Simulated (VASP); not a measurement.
Write the native input for VASP 6.6.1 that does the following.

| Quantity | Value |
| --- | --- |
| Task | single point |
| Functional | PBE |
| Potentials or basis | VASP PAW PBE potentials, release 64 (Sn_d, C) |
| Cutoff | 520 eV |
| k mesh | 10 × 10 × 10 |
| Occupations | gaussian, width 0.02 eV |
| Spin | no spin polarisation |
| Dipole correction | no |
| Further INCAR settings | ALGO = Normal; EDIFF = 1e-07; NBANDS = 16 |

The structure of SnC lies in POSCAR:

```
SnC
1.0
    0.0000000000      2.5439359004      2.5439359004
    2.5439359004      0.0000000000      2.5439359004
    2.5439359004      2.5439359004      0.0000000000
Sn C
1 1
Direct
    0.7500000000      0.7500000000      0.7500000000
    0.5000000000      0.5000000000      0.5000000000
```

The cell was built by a generator and needn't be a form met in nature.

The input as run:

INCAR

```
PREC = Accurate
ENCUT = 520
EDIFF = 1E-7
ISMEAR = 0
SIGMA = 0.02
LREAL = F
LASPH = T
NELM = 100
ALGO = Normal
ISIF = 2
LWAVE = F
LCHARG = F
GGA = PE
NBANDS = 16
```

KPOINTS

```
regular mesh
0
Gamma
  10 10 10
```

Potentials or basis: VASP PAW PBE potentials, release 64 (Sn_d, C).

The run is started by

```console
$ cat potpaw_PBE.64/Sn_d/POTCAR potpaw_PBE.64/C/POTCAR > POTCAR
$ mpirun -np 1 vasp_std > vasp.out
```

It gave:

```
Pressure               : 0.0 GPa
Band gap on the k mesh : 0.62 eV, direct
```

Caveat: spin-orbit coupling is left out, which moves the levels of the heavy elements.

Wall time 21 s on 1 thread of AMD EPYC 7R13 Processor (Zen 3), with other jobs on the host, peak memory 0.14 GiB.
